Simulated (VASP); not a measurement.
A periodic (110) film of GaN (zinc blende) under biaxial in-plane strain, normal axis and ions relaxed with PBEsol. Gaps from PBEsol in VASP (PAW), over mesh and path in the film cell's folded zone.

```tsv
strain (%)	gap (eV)
-1	1.779
+0	1.730
+1	1.567
```

Take the slope on the side of compression and predict the gap at -3 %.

The slope is -0.049 eV per cent, which gives 1.730 + (-0.049)(-3) = 1.88 eV. The run gave 1.81 eV, -0.07 eV from the line, so the dependence isn't linear over this range; another valley or band may have taken over.

Runs of the series that failed, ran out of time, didn't relax or are held back are left out.

The compound is GaN in the zinc blende structure, a metastable form; wurtzite is the usual one.
